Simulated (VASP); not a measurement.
These are modified Becke-Johnson potential (mBJ), VASP's LDA PAW potentials (set 64) (plane waves; VASP 6.6.1) values and carry that method's errors.

VASP ran on this input.

POSCAR:
```
GaN
1.0
  4.4633921438   0.0000000000   0.0000000000
  0.0000000000   3.1571594194   0.0000000000
  0.0000000000   0.0000000000   3.1544835089
Ga N
2 2
Cart
  0.0000000000   0.0000000000   0.0000000000
  2.2316960719   1.5785797097   1.5772417544
  1.1158480360   0.0000000000   1.5772417544
  3.3475441079   1.5785797097   0.0000000000
```

KPOINTS_OPT:
```
k-points along high-symmetry lines
15
Line-mode
Reciprocal
  0.000000   0.000000   0.000000 ! GAMMA
  0.500000   0.500000   0.000000 ! S

  0.000000   0.000000   0.000000 ! GAMMA
  0.000000   0.000000   0.500000 ! Z

  0.000000   0.000000   0.000000 ! GAMMA
  0.500000   0.000000   0.000000 ! X

  0.000000   0.000000   0.000000 ! GAMMA
  0.000000   0.500000   0.000000 ! Y

  0.000000   0.000000   0.000000 ! GAMMA
  0.500000   0.000000   0.500000 ! U

  0.000000   0.000000   0.000000 ! GAMMA
  0.000000   0.500000   0.500000 ! T

  0.500000   0.500000   0.000000 ! S
  0.500000   0.500000   0.500000 ! R

  0.000000   0.000000   0.500000 ! Z
  0.500000   0.500000   0.500000 ! R
```

### INCAR
```
# general
SYSTEM =GaN
PREC   =Accurate
ENCUT  =520   # plane-wave cut-off (eV)
LREAL  =.FALSE.
LASPH  =.TRUE.   # aspherical one-centre terms

# electronic loop
EDIFF  =1E-6
NELM   =200   # most electronic steps
ALGO   =Normal   # blocked Davidson
LMAXMIX=4   # l cut-off of mixed one-centre charges
LMIXTAU=.TRUE.

# smearing
ISMEAR =0   # Gaussian
SIGMA  =0.05

# functional
METAGGA=MBJ

# ions
ISIF   =0

# output
LWAVE  =.FALSE.
LCHARG =.FALSE.
LORBIT =11
```

File KPOINTS:
```
Automatic mesh
0
Gamma
5 7 7
0 0 0
```

POTCAR, in this order: Ga_d N (LDA.64 set). Program: vasp_std. Read from the step before: WAVECAR.

What VASP printed:

File OSZICAR:
```
       N       E                     dE             d eps       ncg     rms          rms(c)
DAV:   1    -0.627627799391E+02   -0.62763E+02   -0.64149E+00  2768   0.423E+01    0.198E+00
DAV:   2    -0.634069607153E+02   -0.64418E+00   -0.50195E+00  2768   0.323E+01    0.347E+00
DAV:   3    -0.640931386185E+02   -0.68618E+00   -0.52794E-01  2426   0.644E+00    0.396E+00
DAV:   4    -0.630550597163E+02    0.10381E+01   -0.26712E-01  2798   0.630E+00    0.305E+00
DAV:   5    -0.608758170370E+02    0.21792E+01   -0.49974E-01  2876   0.486E+00    0.108E+00
DAV:   6    -0.601196951422E+02    0.75612E+00   -0.26864E-02  3124   0.216E+00    0.761E-01
DAV:   7    -0.597100054419E+02    0.40969E+00   -0.65604E-02  2366   0.207E+00    0.519E-01
DAV:   8    -0.596086544220E+02    0.10135E+00   -0.38971E-03  2642   0.639E-01    0.467E-01
DAV:   9    -0.594838790331E+02    0.12478E+00   -0.26792E-03  2272   0.551E-01    0.372E-01
DAV:  10    -0.588897863842E+02    0.59409E+00   -0.25154E-02  2136   0.113E+00    0.127E-01
DAV:  11    -0.588576224583E+02    0.32164E-01   -0.17617E-03  2860   0.685E-01    0.143E-01
DAV:  12    -0.588628870660E+02   -0.52646E-02   -0.62508E-04  3292   0.418E-01    0.107E-01
DAV:  13    -0.589022928945E+02   -0.39406E-01   -0.37057E-04  3134   0.269E-01    0.554E-02
DAV:  14    -0.589738850519E+02   -0.71592E-01   -0.40013E-04  2740   0.200E-01    0.758E-02
DAV:  15    -0.589244509471E+02    0.49434E-01   -0.31066E-04  2280   0.166E-01    0.245E-02
DAV:  16    -0.589252957053E+02   -0.84476E-03   -0.87344E-05  2744   0.146E-01    0.104E-02
DAV:  17    -0.589170326654E+02    0.82630E-02   -0.14096E-05  2848   0.520E-02    0.367E-03
DAV:  18    -0.589159019574E+02    0.11307E-02   -0.24337E-06  1818   0.136E-02    0.240E-03
DAV:  19    -0.589165628100E+02   -0.66085E-03   -0.60894E-07  1074   0.652E-03    0.285E-03
DAV:  20    -0.589152220634E+02    0.13407E-02   -0.22202E-07  1074   0.102E-02    0.921E-04
DAV:  21    -0.589151218674E+02    0.10020E-03   -0.16762E-07  1074   0.433E-03    0.582E-04
DAV:  22    -0.589151015659E+02    0.20302E-04   -0.56510E-08  1074   0.210E-03    0.702E-04
DAV:  23    -0.589148877169E+02    0.21385E-03   -0.21189E-08  1074   0.136E-03    0.487E-04
DAV:  24    -0.589148198657E+02    0.67851E-04   -0.61845E-09  1074   0.102E-03    0.380E-04
DAV:  25    -0.589146389601E+02    0.18091E-03   -0.34762E-09  1074   0.115E-03    0.157E-04
DAV:  26    -0.589147348074E+02   -0.95847E-04   -0.39736E-09  1074   0.567E-04    0.935E-05
DAV:  27    -0.589147025557E+02    0.32252E-04   -0.94265E-10  1068   0.359E-04    0.414E-05
DAV:  28    -0.589146909394E+02    0.11616E-04   -0.28803E-10  1074   0.208E-04    0.321E-05
DAV:  29    -0.589146632509E+02    0.27688E-04   -0.12764E-10  1068   0.147E-04    0.862E-06
DAV:  30    -0.589146661029E+02   -0.28520E-05   -0.65540E-11  1074   0.140E-04    0.988E-06
DAV:  31    -0.589146598221E+02    0.62807E-05   -0.33995E-11  1062   0.667E-05    0.339E-06
DAV:  32    -0.589146586784E+02    0.11437E-05   -0.15433E-11  1074   0.455E-05    0.392E-06
DAV:  33    -0.589146581687E+02    0.50968E-06   -0.95591E-12  1074   0.308E-05
   1 F= -.58914658E+02 E0= -.58914658E+02  d E =-.282650E-18
       N       E                     dE             ncg
       N       E                     dE             ncg
       N       E                     dE             ncg
```

### OUTCAR
```
------------------------ aborting loop because EDIFF is reached ----------------------------------------
  volume of cell :       44.45
      direct lattice vectors                 reciprocal lattice vectors
     4.463392144  0.000000000  0.000000000     0.224044845  0.000000000  0.000000000
     0.000000000  3.157159419  0.000000000     0.000000000  0.316740420  0.000000000
     0.000000000  0.000000000  3.154483509     0.000000000  0.000000000  0.317009107
  FREE ENERGIE OF THE ION-ELECTRON SYSTEM (eV)
  ---------------------------------------------------
  free  energy   TOTEN  =       -58.9146581687 eV

  energy  without entropy=      -58.9146581687  energy(sigma->0) =      -58.91465817

     CMBJ =    1.0000

     CMBJA=   -0.0120

     CMBJB=    1.0230

     CMBJE=    0.5000

    CMBJ =    1.3378

 total charge

# of ion       s       p       d       tot
------------------------------------------
    1        0.645   0.726  10.207  11.577
    2        0.645   0.726  10.207  11.577
    3        1.286   2.588   0.000   3.874
    4        1.286   2.588   0.000   3.874
--------------------------------------------------
tot          3.862   6.627  20.414  30.902
```
(Selected blocks of OUTCAR.)

OUTCAR:
```
 val. band max:        6.1498377553   @ k =   0.0000   0.0000   0.0000

 cond. band min:       9.1860776207   @ k =   0.0000   0.0000   0.0000


 Fermi energy:         6.4430017302

 k-point     1 :       0.0000    0.0000    0.0000
  band No.  band energies     occupation
      1     -10.4011      2.00000
      2      -9.2779      2.00000
      3      -7.2112      2.00000
      4      -7.2098      2.00000
      5      -7.2094      2.00000
      6      -6.9853      2.00000
      7      -6.8971      2.00000
      8      -6.8958      2.00000
      9      -6.7573      2.00000
     10      -6.7572      2.00000
     11      -6.6805      2.00000
     12      -5.5251      2.00000
     13       0.4596      2.00000
     14       3.5308      2.00000
     15       3.5410      2.00000
     16       6.1464      2.00000
     17       6.1480      2.00000
     18       6.1498      2.00000
     19       9.1861      0.00000
     20      10.7758      0.00000
     21      14.4275      0.00000
     22      18.0568      0.00000

 k-point     2 :       0.2000    0.0000    0.0000
  band No.  band energies     occupation
      1     -10.2693      2.00000
      2      -9.3480      2.00000
      3      -7.1832      2.00000
      4      -7.1827      2.00000
      5      -7.1670      2.00000
      6      -6.9692      2.00000
      7      -6.9307      2.00000
      8      -6.9296      2.00000
      9      -6.7679      2.00000
     10      -6.7499      2.00000
     11      -6.6879      2.00000
     12      -5.8650      2.00000
     13       1.0097      2.00000
     14       3.7479      2.00000
     15       3.7577      2.00000
     16       5.2595      2.00000
     17       5.8511      2.00000
     18       5.8556      2.00000
     19      10.1440      0.00000
     20      11.1365      0.00000
     21      14.5848      0.00000
     22      17.2621      0.00000

 k-point     3 :       0.4000    0.0000    0.0000
  band No.  band energies     occupation
      1      -9.9373      2.00000
...
```

mBJ is a potential without an energy functional, so only the levels count.

The compound is GaN in the zinc blende structure, a metastable form; wurtzite is the usual one. This cell is a film held at an in-plane strain of +0 % and +0 %.
